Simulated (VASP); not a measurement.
# From an unnamed-code input to VASP: MgSnSb2 (strained II-IV-V2 ordering on wurtzite lattice)

Unnamed-code input

```yaml
crystal:
  lattice:
    - [4.6031570196, 0.0, 0.0]
    - [-2.3015785098, 3.9864509166, 0.0]
    - [0.0, 0.0, 7.4837939475]
  atoms:
    - { symbol: Mg, position: [0.3333333333, 0.6666666667, -0.0294191203] }
    - { symbol: Sn, position: [0.6666666667, 0.3333333333, 0.5243226878] }
    - { symbol: Sb, position: [0.3333333333, 0.6666666667, 0.3626337215] }
    - { symbol: Sb, position: [0.6666666667, 0.3333333333, 0.892462711] }
kpoints:
  mp_grid: { grid: [6, 6, 4] }
  band_path:
    path:
      - [0.0, 0.0, 0.0]
      - [0.5, 0.0, 0.0]
      - [0.3333333333, 0.3333333333, 0.0]
      - [0.0, 0.0, 0.5]
      - [0.5, 0.0, 0.5]
      - [0.3333333333, 0.3333333333, 0.5]
      - [0.0, 0.0, 0.361979]
    npoints: 1
hamiltonian:
  xc: pbe
scf:
  occupations: { method: fermi_dirac, width: 0.02 }
  n_extra_bands: 5
output:
  forces: true
  stress: true
  eigenvalues: true
  write_density: true
  write_potential: true
  elf: true
  volumetric_format: npy
```

Question: Which VASP files do the same job?

Answer: 

INCAR

```
LCHARG = .FALSE.
ISMEAR = -1
NBANDS = 21
ISIF = 2
IBRION = -1
LREAL = .FALSE.
GGA = PE
NELM = 120
EDIFF = 1E-7
PREC = Accurate
LASPH = .TRUE.
SIGMA = 0.02
LWAVE = .FALSE.
ENCUT = 520
NSW = 0
```

KPOINTS

```
KPOINTS created by Atomic Simulation Environment
0
Gamma
6 6 4
0 0 0
```

KPOINTS_OPT

```
special points
7
Reciprocal
0.0000000000 0.0000000000 0.0000000000 1
0.5000000000 0.0000000000 0.0000000000 1
0.3333333333 0.3333333333 0.0000000000 1
0.0000000000 0.0000000000 0.5000000000 1
0.5000000000 0.0000000000 0.5000000000 1
0.3333333333 0.3333333333 0.5000000000 1
0.0000000000 0.0000000000 0.3619790000 1
```

POSCAR

```
Mg Sn Sb
 1.0000000000000000
     4.6031570196102400    0.0000000000000000    0.0000000000000000
    -2.3015785098051200    3.9864509165911315    0.0000000000000000
     0.0000000000000000    0.0000000000000000    7.4837939474999997
 Mg  Sn  Sb
   1   1   2
Cartesian
 -0.0000000000000006  2.6576339443940880 -0.2201666344202151
  2.3015785098051205  1.3288169721970440  3.9239229574621439
 -0.0000000000000006  2.6576339443940880  2.7138760500205779
  2.3015785098051205  1.3288169721970440  6.6790070350624937
```

VASP ran with the recommended PBE PAW datasets (26 valence electrons in the cell). Other inputs would serve too.

```json
{"": "gap between bands v and c", "unnamed code": "-0.18 eV (bands overlap: a metal)", "VASP": "-0.20 eV (bands overlap: a metal)"}
{"": "least direct gap", "unnamed code": "0.00 eV", "VASP": "0.00 eV"}
{"": "pressure", "unnamed code": "1.7 GPa", "VASP": "1.8 GPa"}
{"": "largest force", "unnamed code": "0.18 eV/Å", "VASP": "0.19 eV/Å"}
```

Datasets and cutoffs are each program's own. VASP's cell holds 26 valence electrons and the unnamed code's 54. The unnamed code's stress includes a Pulay correction; VASP's doesn't.

Timing: the PBE single point behind this (4 atoms in its input) needed 93 s of wall time on one MPI rank of Intel Xeon Platinum 8488C. Launch command: `mpirun -np 1 vasp_std`. The host was shared with other jobs.
